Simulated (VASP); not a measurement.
These are PBE GGA, VASP's PBE PAW potentials (set 64) (plane waves; VASP) values and carry that method's errors.

VASP input:

File KPOINTS:
```
Regular mesh
0
Gamma
14 14 14
```

### INCAR
```
SYSTEM = Au
PREC = Accurate
ENCUT = 400
EDIFF = 1E-8
NELM = 100
ALGO = Normal
LREAL = .FALSE.
LASPH = .TRUE.
ISMEAR = 1
SIGMA = 0.1
GGA = PE
LMAXMIX = 6
LWAVE = .FALSE.
LCHARG = .FALSE.
IBRION = 1
ISIF = 2
NSW = 30
EDIFFG = -0.001
```

**POSCAR**
```
Au
1
   -0.0000000000     2.0772652821     2.0772652821
    2.0772652821    -0.0000000000     2.0772652821
    2.0772652821     2.0772652821     0.0000000000
Au
1
Direct
  0.0000000000   0.0000000000   0.0000000000
```

POTCAR, in this order: Au (PBE.64 set). Program: vasp_std.

What VASP printed:

### OUTCAR
```
 ion  position               nearest neighbor table
   1  0.000  0.000  0.000-
  LATTYP: Found a face centered cubic cell.
 ALAT       =     4.1545305642
 Subroutine PRICEL returns:
 Original cell was already a primitive cell.
 Subroutine GETGRP returns: Found 48 space group operations
The static configuration has the point symmetry O_h .
The dynamic configuration has the point symmetry O_h .
 Subroutine INISYM returns: Found 48 space group operations
 Subroutine IBZKPT returns following result:
 Found    104 irreducible k-points:

 Following reciprocal coordinates:
            Coordinates               Weight
  0.000000  0.000000  0.000000      1.000000
  0.071429  0.000000  0.000000      8.000000
  0.142857  0.000000  0.000000      8.000000
  0.214286  0.000000  0.000000      8.000000
  0.285714  0.000000  0.000000      8.000000
  0.357143  0.000000  0.000000      8.000000
  0.428571  0.000000  0.000000      8.000000
  0.500000  0.000000  0.000000      4.000000
  0.071429  0.071429  0.000000      6.000000
  0.142857  0.071429  0.000000     24.000000
  0.214286  0.071429  0.000000     24.000000
  0.285714  0.071429  0.000000     24.000000
  0.357143  0.071429  0.000000     24.000000
  0.428571  0.071429  0.000000     24.000000
  0.500000  0.071429  0.000000     24.000000
 -0.428571  0.071429  0.000000     24.000000
 -0.357143  0.071429  0.000000     24.000000
 -0.285714  0.071429  0.000000     24.000000
 -0.214286  0.071429  0.000000     24.000000
 -0.142857  0.071429  0.000000     24.000000
 -0.071429  0.071429  0.000000     12.000000
  0.142857  0.142857  0.000000      6.000000
  0.214286  0.142857  0.000000     24.000000
  0.285714  0.142857  0.000000     24.000000
  0.357143  0.142857  0.000000     24.000000
...
```

**OSZICAR**
```
       N       E                     dE             d eps       ncg     rms          rms(c)
DAV:   1     0.305203125678E+02    0.30520E+02   -0.49674E+03  2241   0.861E+02
DAV:   2    -0.323974722280E+01   -0.33760E+02   -0.31523E+02  1947   0.167E+02
DAV:   3    -0.348055348729E+01   -0.24081E+00   -0.23693E+00  2325   0.146E+01
DAV:   4    -0.348113935841E+01   -0.58587E-03   -0.58583E-03  2060   0.750E-01
DAV:   5    -0.348114350127E+01   -0.41429E-05   -0.41442E-05  2160   0.624E-02    0.804E+00
DAV:   6    -0.323608080306E+01    0.24506E+00   -0.83242E-01  1912   0.882E+00    0.522E+00
DAV:   7    -0.321983441884E+01    0.16246E-01   -0.67460E-02  2015   0.249E+00    0.262E+00
DAV:   8    -0.321795164735E+01    0.18828E-02   -0.13593E-03  1995   0.371E-01    0.229E-01
DAV:   9    -0.321794200240E+01    0.96449E-05   -0.71692E-06  2057   0.294E-02    0.307E-02
DAV:  10    -0.321794817577E+01   -0.61734E-05   -0.30893E-06  2062   0.224E-02    0.430E-03
DAV:  11    -0.321794817233E+01    0.34406E-08   -0.52707E-08  2168   0.217E-03
   1 F= -.32179482E+01 E0= -.32181581E+01  d E =-.321795E+01
```

**OUTCAR**
```
------------------------ aborting loop because EDIFF is reached ----------------------------------------
  FORCE on cell =-STRESS in cart. coord.  units (eV):
  Direction    XX          YY          ZZ          XY          YZ          ZX
  --------------------------------------------------------------------------------------
  Total        0.0001241      0.0001241      0.0001241      0.0000000      0.0000000     -0.0000000
  in kB        0.0110900      0.0110900      0.0110900      0.0000000      0.0000000     -0.0000000
  external PRESSURE =       0.0110900 kB  Pullay stress =       0.0000000 kB
  volume of cell :       17.93
      direct lattice vectors                 reciprocal lattice vectors
     0.000000000  2.077265282  2.077265282    -0.240701082  0.240701082  0.240701082
     2.077265282  0.000000000  2.077265282     0.240701082 -0.240701082  0.240701082
     2.077265282  2.077265282  0.000000000     0.240701082  0.240701082 -0.240701082
 POSITION                                       TOTAL-FORCE (eV/Angst)
 -----------------------------------------------------------------------------------
      0.00000      0.00000      0.00000         0.000000     -0.000000      0.000000
 -----------------------------------------------------------------------------------
    total drift:                               -0.000000     -0.000000     -0.000000
  FREE ENERGIE OF THE ION-ELECTRON SYSTEM (eV)
  ---------------------------------------------------
  free  energy   TOTEN  =        -3.2179481723 eV

  energy  without entropy=       -3.2185780325  energy(sigma->0) =       -3.21815813

 reached required accuracy - stopping structural energy minimisation
```
(Selected blocks of OUTCAR.)

The compound is Au in the fcc structure. It was relaxed first, which changed the volume by +6 %. The start is the result of an earlier pass.
